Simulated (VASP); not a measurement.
These are LDA (Ceperley-Alder, Perdew-Zunger), VASP's LDA PAW potentials (set 64) (plane waves; VASP) values and carry that method's errors.

The input files of a VASP run:

### POSCAR
```
ZnGeP2
1
   -2.6913295791     2.6913295791     5.3096074155
    2.6913295791    -2.6913295791     5.3096074155
    2.6913295791     2.6913295791    -5.3096074155
Zn Ge P
2 2 4
Direct
  0.0000000000   1.0000000000   0.0000000000
  0.7500000000   0.2500000000   0.5000000000
  0.5000000000   0.5000000000   1.0000000000
  0.2500000000   0.7500000000   0.5000000000
  0.8750000000   0.8741577130   0.4991577130
  0.1258422870   0.6250000000   0.0008422870
  0.3750000000   0.3758422870   0.5008422870
  0.6241577130   0.1250000000   0.9991577130
```

File KPOINTS:
```
Automatic mesh
0
Gamma
6 6 6
0 0 0
```

**INCAR**
```
SYSTEM = ZnGeP2
PREC = Accurate
ENCUT = 500
EDIFF = 1E-6
NELM = 100
ALGO = Normal
LREAL = .FALSE.
LASPH = .TRUE.
ISMEAR = 0
SIGMA = 0.05
LMAXMIX = 4
LWAVE = .FALSE.
LCHARG = .FALSE.
IBRION = 2
ISIF = 3
NSW = 40
EDIFFG = -0.02
```

POTCAR, in this order: Zn Ge_d P (LDA.64 set). Program: vasp_std.

**Question.** Predict the energy per atom (σ→0), band gap (on the k-mesh).

**Answer.** 
energy per atom (σ→0): -4.995 eV/atom
band gap (on the k-mesh): 1.07 eV

File OSZICAR:
```
...
DAV:   8    -0.399651305276E+02    0.27544E-01   -0.10281E-01  3173   0.216E+00    0.140E+00
DAV:   9    -0.399579840455E+02    0.71465E-02   -0.31786E-02  3328   0.121E+00    0.188E-01
DAV:  10    -0.399579360146E+02    0.48031E-04   -0.28325E-03  3066   0.584E-01    0.108E-01
DAV:  11    -0.399579619312E+02   -0.25917E-04   -0.40141E-04  3192   0.191E-01    0.616E-02
DAV:  12    -0.399579672083E+02   -0.52771E-05   -0.72615E-05  3066   0.134E-01    0.128E-02
DAV:  13    -0.399579675020E+02   -0.29371E-06   -0.12071E-05  3032   0.369E-02    0.528E-03
DAV:  14    -0.399579674079E+02    0.94111E-07   -0.16714E-06  1721   0.985E-03
   1 F= -.39957967E+02 E0= -.39957967E+02  d E =-.399580E+02
```

The compound is ZnGeP2 in the chalcopyrite structure. It was relaxed first.
